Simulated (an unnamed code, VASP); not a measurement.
**BaZrO3 in two plane-wave programs**

One calculation is typed for both programs; each brings its own data sets. How far apart do they land? The cell is taken from a series of runs on this material, whose earlier steps may have relaxed, scaled, displaced or heated it; both programs get it as it stands.

Calculated with the unnamed code; plane waves, with VASP 6.6.1 beside it; LDA.

**1. Starting point**

The structure is cubic, space group Pm-3m (No. 221). Conventional cell: a = 4.257 Å, b = 4.257 Å, c = 4.257 Å, α = 90.00°, β = 90.00°, γ = 90.00°. Ba has 12 O at 3.01 Å nearest. Nearest to Zr lie 6 O at 2.13 Å. Nearest to O lie 2 Zr at 2.13 Å and 4 Ba at 3.01 Å. Farther neighbours and most contacts between anions are not listed.

**2. The unnamed code: relaxation of cell and atoms, LDA**

The unnamed code runs on its default PAW (the set named soft_2) files.

The relaxed volume is the usual yardstick between codes: in a stiff, nearly cubic crystal its relative difference is about their pressure difference at one cell divided by the bulk modulus.

The input, input.yaml:

```yaml
crystal:
  lattice:
    - [4.257, 0.0, 0.0]
    - [0.0, 4.257, 0.0]
    - [0.0, 0.0, 4.257]
  atoms:
    - { symbol: Ba, position: [0.0, 0.0, 0.0] }
    - { symbol: Zr, position: [0.5, 0.5, 0.5] }
    - { symbol: O, position: [0.5, 0.5, 0.0] }
    - { symbol: O, position: [0.5, 0.0, 0.5] }
    - { symbol: O, position: [0.0, 0.5, 0.5] }
kpoints:
  mp_grid: { grid: [6, 6, 6] }
hamiltonian:
  xc: lda
scf:
  occupations: { method: fermi_dirac, width: 0.02 }
relax:
  f_tol: 0.01
  max_steps: 80
  cell: {}
output:
  write_density: true
  write_potential: true
  elf: true
  volumetric_format: npy
```

Run with:

```console
> dft run input.yaml --threads 4 --pin off --max-ram 9216MiB --backend cpu --events-out ev --progress --plain --runs-dir out
```

Numbers of over 12 decimals in the logs are rounded to 6 here.

Log:

```text
Engine: dft, aarch64-unknown-linux-gnu
Pseudopotentials: kind: paw
Pseudopotential: Ba, paw, valence charge 10, recommended cutoff 420 eV (normal), Ba.paw
Pseudopotential: Zr, paw, valence charge 12, recommended cutoff 420 eV (normal), Zr.paw
Pseudopotential: O, paw, valence charge 6, recommended cutoff 420 eV (normal), O.paw
Functional definition: SPW92
  exchange = slater_x
  correlation = pw_c
Crystal: 5 atoms, lattice volume = 77.146 Å³
Basis set: ecut = 420 eV, 1503 PW (Γ)
Bands: 25, of which v1, the nominal top of the filled ones, is band 20 counted from 1 (19 counted from 0)
Symmetry: 48 space group operations
Space group: Pm-3m (ITA 221), of the structure as read, at distance tolerance 4.3e-5 Å
k-points: 20 of 216
Non-local potential: Ba, projectors of the file, l = 0: 3, l = 1: 2, l = 2: 2, l = 3: 2
Non-local potential: Zr, projectors of the file, l = 0: 3, l = 1: 2, l = 2: 2, l = 3: 2
Non-local potential: O, projectors of the file, l = 0: 2, l = 1: 2, l = 2: 1
PAW form: soft (Blöchl's): semilocal exchange-correlation on the pseudo side does not see the compensation charge
PAW frozen core: Ba, regenerated for the run's functional, and the local potential with it (the file was generated under x = pbe(κ = 0.804, μ = 0.219515), c = pbe(β = 0.066725))
PAW frozen core: Zr, regenerated for the run's functional, and the local potential with it (the file was generated under x = pbe(κ = 0.804, μ = 0.219515), c = pbe(β = 0.066725))
PAW frozen core: O, regenerated for the run's functional, and the local potential with it (the file was generated under x = pbe(κ = 0.804, μ = 0.219515), c = pbe(β = 0.066725))
PAW one-centre angular grid: Ba, 194 points (default); XC on 64 Gauss nodes
PAW one-centre angular grid: Zr, 590 points (default); XC on 64 Gauss nodes
PAW one-centre angular grid: O, 110 points (default); XC on 64 Gauss nodes
Initial density: superposition of atomic densities (neutral atoms: chi_scale 0, normalization atom), corrected by the library's trained network
Initial wavefunctions: pseudopotential atomic-orbital guess
Functional: x = slater, c = lda
SCF iter   1: F=—  HF=-11532.214723 eV  |F-HF|=—  |Δ(HF+E_count)|=         —  Δρ=1.67e-2  dr2=2.04e-1  ethr=1.77e-3  ⟨swp⟩=7.8  Hψ=2735  notcnv=0
preconditioner: auto → Resta (q_TF=auto, 2.445 Å⁻¹)  ε∞=3.8  [insulator: Δε(μ)=2.757 eV  Ē_g=15.699 eV  σ=0.020 eV  W_gap=1.00  n_scr=18 (ndim 8)  ℏωp=26.1 eV  f_vac=0.001  D(μ)=0.00/eV (n_scr^D=0)  ε∞_Penn≈3.8]
SCF iter   2: F=—  HF=-11532.172274 eV  |F-HF|=—  |Δ(HF+E_count)|=   4.24e-2  Δρ=6.78e-3  dr2=1.97e-2  ethr=5.11e-4  ⟨swp⟩=2.3  Hψ=981  notcnv=0  defer=18
SCF iter   3: F=—  HF=-11532.167348 eV  |F-HF|=—  |Δ(HF+E_count)|=   4.93e-3  Δρ=2.08e-3  dr2=1.87e-3  ethr=4.92e-5  ⟨swp⟩=2.2  Hψ=863  notcnv=0  defer=20
SCF iter   4: F=—  HF=-11532.166825 eV  |F-HF|=—  |Δ(HF+E_count)|=   5.23e-4  Δρ=2.09e-4  dr2=1.86e-5  ethr=4.68e-6  ⟨swp⟩=2.0  Hψ=785  notcnv=0  defer=20
SCF iter   5: F=—  HF=-11532.166826 eV  |F-HF|=—  |Δ(HF+E_count)|=   7.90e-7  Δρ=3.24e-5  dr2=8.36e-7  ethr=4.66e-8  ⟨swp⟩=2.1  Hψ=809  notcnv=0  defer=20
SCF iter   6: F=-11532.166826 eV  HF=-11532.166826 eV  |F-HF|=1.21e-8  |Δ(HF+E_count)|=   1.66e-7  Δρ=8.84e-6  dr2=6.15e-8  ethr=2.50e-10  ⟨swp⟩=8.9  Hψ=3260  notcnv=0
SCF 1 converged in 6 iterations: F = -11532.166826 eV  dr2 = 6.15e-8
  greatest PAW one-centre occupation: 0.997 electrons in one spin orbital (limit 2), on the Zr atom at site 1 (counted from 0), in its partial waves of l = 0
relax step   1: F+E_penalty+E_count = -11532.16682613 eV  Δ(F+E_penalty+E_count) = +0.000e0 eV  max|allowed force component| = 1.523e-29 eV/Å  Δτ_max = 0.0000 Å  P = -11.541 GPa  Ω = 77.146 Å³  (6 SCF iters, dr2 threshold 1.00e-7 eV, accepted)
[...]
relax step   4: F+E_penalty+E_count = -11532.40719779 eV  Δ(F+E_penalty+E_count) = -3.101e-3 eV  max|allowed force component| = 1.458e-29 eV/Å  Δτ_max = 0.0000 Å  P = -0.021 GPa  Ω = 71.505 Å³  energy of the carried Pulay correction = +2.333e-2 eV  (4 SCF iters, dr2 threshold 5.00e-7 eV, accepted)
[...]
relax step   5: F+E_penalty+E_count = -11532.39078838 eV  Δ(F+E_penalty+E_count) = +1.641e-2 eV  max|allowed force component| = 6.705e-30 eV/Å  Δτ_max = 0.0000 Å  P = -0.416 GPa  Ω = 71.505 Å³  stress off target by 4.16e-1 GPa  SCF on the basis re-selected at this cell (its energy is not comparable with the rows above)  (6 SCF iters)
[...]
relax step   6: F+E_penalty+E_count = -11532.39170799 eV  Δ(F+E_penalty+E_count) = -9.196e-4 eV  max|allowed force component| = 4.970e-30 eV/Å  Δτ_max = 0.0000 Å  P = -0.005 GPa  Ω = 71.341 Å³  energy of the carried Pulay correction = +7.031e-4 eV  (4 SCF iters, dr2 threshold 4.33e-7 eV, accepted)
[...]
relax step   7: F+E_penalty+E_count = -11532.39109514 eV  Δ(F+E_penalty+E_count) = +6.128e-4 eV  max|allowed force component| = 5.285e-30 eV/Å  Δτ_max = 0.0000 Å  P = -0.015 GPa  Ω = 71.341 Å³  stress off target by 1.48e-2 GPa  SCF on the basis re-selected at this cell (its energy is not comparable with the rows above)  (6 SCF iters)
basis re-selected at this cell: Δ(F+E_penalty+E_count) = +6.128e-4 eV, ΔP = -0.010 GPa vs the last step (what re-selecting the basis moved, of the pressure what is left beyond the Pulay correction that the steps carried, after the strain that the cell walked since its last selection, with what the two solves' SCF thresholds leave and, on support functions, any second-order correction that the steps lacked; it is no m [...]
SCF converged after 6 iterations
Free energy (F): -11532.391095 eV
Harris-Foulkes:  -11532.391095 eV  (|F-HF|=1.27e-11)
Internal energy: -11532.391095 eV  (E = F + TS)
E sigma→0 (E₀):  -11532.391095 eV
Fermi energy:    11.474793 eV
--- Per-component energies (eV) ---
  E_band       = -84.429619
  E_kinetic    = 1033.115945
  E_local      = -1909.547910  (includes V_loc(G=0)·N_el)
  E_nonlocal   = 289.152943
  E_hartree    = 673.214413
  E_xc         = -550.080279
  E_vxc        = -612.901760  (∫ρ·V_xc dr)
  E_paw        = -8346.906059  (= ΣΔE_a)
  E_vpaw       = -230.685429  (= ΣTr[D̂ρ^β])
  E_aug_tail   = 0.007652  (compensation charges beyond the density's cutoff)
  E_ewald      = -2722.291483
  E_core_change = 0.943681  (= ΣΔE_core)
  E_smearing   = -0.000000  (= −TS)
  E_closure    = 0.000000  (closes the sum)
  Σ components = -11532.391095   (vs F -11532.391095, Δ=0.00e0)
--- Forces (eV/Å), atoms counted from 1 ---
  atom   1  Ba     0.00000000    -0.00000000     0.00000000
  atom   2  Zr     0.00000000     0.00000000     0.00000000
  atom   3  O      0.00000000    -0.00000000     0.00000000
  atom   4  O     -0.00000000    -0.00000000     0.00000000
  atom   5  O      0.00000000     0.00000000    -0.00000000
  max |Σ_I F_I| component: 2.50e-30 eV/Å
--- Stress (GPa, compression-positive) ---
       -0.014824       0.000000       0.000000
        0.000000      -0.014824      -0.000000
        0.000000      -0.000000      -0.014824
  P = ⅓ Tr σ = -0.0148 GPa (-0.148 kbar)
--- Band table (eV; the first three rows and the last of 20) ---
  k-point 0: bands = [... 16 lower, 8.8026, 9.7166, 9.7166, 9.7166, 13.0649, 13.0649, 13.0649, 14.5343, ... 1 higher]
  k-point 1: bands = [... 16 lower, 8.6022, 9.0214, 9.6314, 9.6314, 13.1518, 13.7068, 13.7068, 14.9787, ... 1 higher]
  k-point 2: bands = [... 16 lower, 8.2549, 8.2819, 9.5296, 9.5296, 13.3470, 14.9972, 14.9972, 15.9034, ... 1 higher]
  k-point 19: bands = [... 16 lower, 7.3485, 9.8674, 9.8674, 9.8674, 16.0098, 16.0098, 16.0098, 17.1089, ... 1 higher]
--- Relaxed structure (5 steps of the walk, 5 accepted, 2 SCFs on fresh bases) ---
  F+E_penalty+E_count = -11532.39109514 eV   max|allowed force component| = 5.285e-30 eV/Å   (the final SCF, on the basis selected at the relaxed cell)
  cell:  # Å, volume = 71.3411 Å³
    - [4.147438, 0, 0]
    - [0, 4.147438, 0]
    - [0, 0, 4.147438]
  atoms:
    - { symbol: Ba, position: [0, 0, 0] }
    - { symbol: Zr, position: [0.5, 0.5, 0.5] }
    - { symbol: O, position: [0.5, 0.5, 0] }
    - { symbol: O, position: [0.5, 0, 0.5] }
    - { symbol: O, position: [0, 0.5, 0.5] }
```

Elapsed: 7.8 s, on 4 threads of Arm Neoverse V1, shared host; peak memory 0.41 GiB.

Reading the cycles: dr2 is the Hartree energy of the density residual (eV), the measure of convergence; HF is the Harris–Foulkes estimate of the energy, which meets the free energy F at convergence.

**3. VASP: relaxation of cell and atoms, LDA**

The same cell, functional (in two slightly different forms), mesh and smearing now go to VASP, with its own data sets.

Lines of VASP's logs that name or quote its potential files are left out.

The input, INCAR:

```
SYSTEM = BaZrO3
PREC = Accurate
ENCUT = 600
EDIFF = 1E-7
ISMEAR = -1
SIGMA = 0.02
LREAL = .FALSE.
LASPH = .TRUE.
NELM = 60
ALGO = Normal
ISIF = 3
LWAVE = .FALSE.
LCHARG = .FALSE.
IBRION = 2
NSW = 100
EDIFFG = -0.01
```

The input, POSCAR:

```
BaZrO3
1.0
    4.2570000000      0.0000000000      0.0000000000
    0.0000000000      4.2570000000      0.0000000000
    0.0000000000      0.0000000000      4.2570000000
Ba Zr O
1 1 3
Direct
    0.0000000000      0.0000000000      0.0000000000
    0.5000000000      0.5000000000      0.5000000000
    0.5000000000      0.5000000000      0.0000000000
    0.5000000000      0.0000000000      0.5000000000
    0.0000000000      0.5000000000      0.5000000000
```

The input, KPOINTS:

```
Automatic mesh
0
G
  6 6 6
  0 0 0
```

PAW data sets: Ba_sv, Zr_sv and O (LDA family, release 64).

Run with:

```console
> mpirun -np 1 vasp_std > vasp.out
```

Log:

```text
[banner, memory and clock lines left out]
POSCAR found type information on POSCAR BaZrO
 POSCAR found :  3 types and       5 ions
 LDA part: xc-table for (Slater(with rela. corr.)+CA(PZ))
 , standard interpolation
 POSCAR, INCAR and KPOINTS ok, starting setup
 FFT: planning ... GRIDC
 FFT: planning ... GRID_SOFT
 FFT: planning ... GRID
 WAVECAR not read
 entering main loop
N       E                     dE             d eps       ncg     rms          rms(c)
DAV:   1     0.344097024696E+03    0.34410E+03   -0.24146E+04   960   0.183E+03
DAV:   2    -0.307389901230E+02   -0.37484E+03   -0.36957E+03  1200   0.407E+02
DAV:   3    -0.525469718071E+02   -0.21808E+02   -0.21785E+02  1600   0.987E+01
DAV:   4    -0.530697805165E+02   -0.52281E+00   -0.52267E+00  1312   0.125E+01
DAV:   5    -0.530839673853E+02   -0.14187E-01   -0.14186E-01  1448   0.144E+00    0.266E+01
DAV:   6    -0.458354597509E+02    0.72485E+01   -0.48704E+01  1200   0.429E+01    0.124E+01
DAV:   7    -0.456519046443E+02    0.18356E+00   -0.40549E+00  1376   0.114E+01    0.712E+00
DAV:   8    -0.455757545277E+02    0.76150E-01   -0.38327E-01  1280   0.467E+00    0.661E-01
DAV:   9    -0.455731951105E+02    0.25594E-02   -0.44940E-02  1384   0.121E+00    0.464E-01
DAV:  10    -0.455731647945E+02    0.30316E-04   -0.12505E-02  1248   0.952E-01    0.204E-01
DAV:  11    -0.455728832442E+02    0.28155E-03   -0.21665E-03  1224   0.406E-01    0.368E-02
DAV:  12    -0.455728821857E+02    0.10585E-05   -0.13896E-04  1256   0.853E-02    0.311E-02
DAV:  13    -0.455728788450E+02    0.33407E-05   -0.16780E-05  1312   0.300E-02    0.245E-03
DAV:  14    -0.455728789536E+02   -0.10863E-06   -0.14133E-06  1440   0.848E-03    0.308E-03
DAV:  15    -0.455728789122E+02    0.41367E-07   -0.23096E-07  1008   0.381E-03
   1 F= -.45572879E+02 E0= -.45572879E+02  d E =-.455729E+02
[...]
2 F= -.45489087E+02 E0= -.45489087E+02  d E =0.837921E-01
[...]
3 F= -.45758863E+02 E0= -.45758863E+02  d E =-.185984E+00
       N       E                     dE             d eps       ncg     rms          rms(c)
DAV:   1    -0.457593988049E+02   -0.53540E-03   -0.15032E-02  1096   0.106E+00    0.239E-01
DAV:   2    -0.457590024562E+02    0.39635E-03   -0.19702E-03  1160   0.292E-01    0.887E-02
DAV:   3    -0.457589200309E+02    0.82425E-04   -0.25566E-04  1424   0.128E-01    0.214E-02
DAV:   4    -0.457589146194E+02    0.54116E-05   -0.79595E-05  1520   0.474E-02    0.176E-02
DAV:   5    -0.457589170431E+02   -0.24238E-05   -0.29257E-06  1312   0.108E-02    0.953E-03
DAV:   6    -0.457589189537E+02   -0.19106E-05   -0.48086E-06  1528   0.118E-02    0.158E-03
DAV:   7    -0.457589190317E+02   -0.77945E-07   -0.46316E-07  1064   0.381E-03
   4 F= -.45758919E+02 E0= -.45758919E+02  d E =-.186040E+00
[... lines that VASP prints between these steps are left out, but for these:]
 ZBRENT: interpolating
 reached required accuracy - stopping structural energy minimisation
```

Hardware: 1 MPI rank of an x86-64 processor (model not recorded), shared host.

(Part 1 of 2 ends here.)

[Lines on the potential files, build, host, timing and source positions are cut from VASP's logs without a mark.]

[Logs are printed without paths, hosts, clocks, repeated set-up lines and the standing remarks that a program may print on its own settings, such as how far it seeks lower states.]

[Hosts, paths, dates, database ids (printed as entryN), source tags and the programs' standing remarks are cut or masked in the printed files.]

[VASP runs that did not converge can be left out without a line of their own.]
